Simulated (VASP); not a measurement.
Method: PBEsol GGA, VASP's PBE PAW potentials (set 64) (plane waves; VASP 6.6.1).

VASP ran on this input.

### POSCAR
```
Li2Se
1
    0.0000000000     2.9789826001     2.9789826001
    2.9789826001     0.0000000000     2.9789826001
    2.9789826001     2.9789826001     0.0000000000
Li Se
2 1
Direct
  0.2500000000   0.2500000000   0.2500000000
  0.7500000000   0.7500000000   0.7500000000
  1.0000000000   1.0000000000   1.0000000000
```

**KPOINTS**
```
Regular mesh
0
Gamma
 7 7 7
```

### INCAR
```
ALGO = Normal   ! blocked Davidson
ISMEAR = 0
GGA = PS
SYSTEM = Li2Se
NSW = 40   ! most ionic steps
NELM = 100   ! most electronic steps
ISIF = 3   ! ions, shape and volume
IBRION = 2   ! conjugate gradients
SIGMA = 0.05   ! width (eV)
EDIFF = 1E-6   ! SCF stop (eV)
EDIFFG = -0.02   ! ionic stop
LMAXMIX = 4   ! l cut-off of mixed one-centre charges
LCHARG = .FALSE.
LREAL = .FALSE.
LWAVE = .FALSE.
ENCUT = 620   ! plane-wave cut-off (eV)
LASPH = .TRUE.
PREC = Accurate
```

POTCAR, in this order: Li_sv Se (PBE.64 set). Program: vasp_std.

**Question.** Estimate the energy per atom (σ→0), volume per atom.

**Answer.** 
```
Quantity                                Value
---------------------  ----------------------
energy per atom (σ→0)  -371.8 kJ/mol of atoms
volume per atom                 17.56 Å³/atom
```

### OSZICAR
```
...
   1 F= -.11560383E+02 E0= -.11560383E+02  d E =-.115604E+02
       N       E                     dE             d eps       ncg     rms          rms(c)
DAV:   1    -0.115610928285E+02   -0.70940E-03   -0.95786E-03   410   0.715E-01    0.135E-01
DAV:   2    -0.115607038054E+02    0.38902E-03   -0.14219E-03   498   0.289E-01    0.745E-02
DAV:   3    -0.115606163933E+02    0.87412E-04   -0.30664E-04   426   0.101E-01    0.323E-02
DAV:   4    -0.115606123794E+02    0.40140E-05   -0.15248E-05   616   0.285E-02    0.113E-02
DAV:   5    -0.115606122567E+02    0.12266E-06   -0.29921E-06   544   0.127E-02
   2 F= -.11560612E+02 E0= -.11560612E+02  d E =-.228936E-03
```

The compound is Li2Se in the antifluorite structure. This run relaxes it, but stops after two ionic steps at a pressure of -0.10 GPa, so the volume is still slightly above the one at zero pressure. Symmetry was kept, so distortions that lower it aren't found.
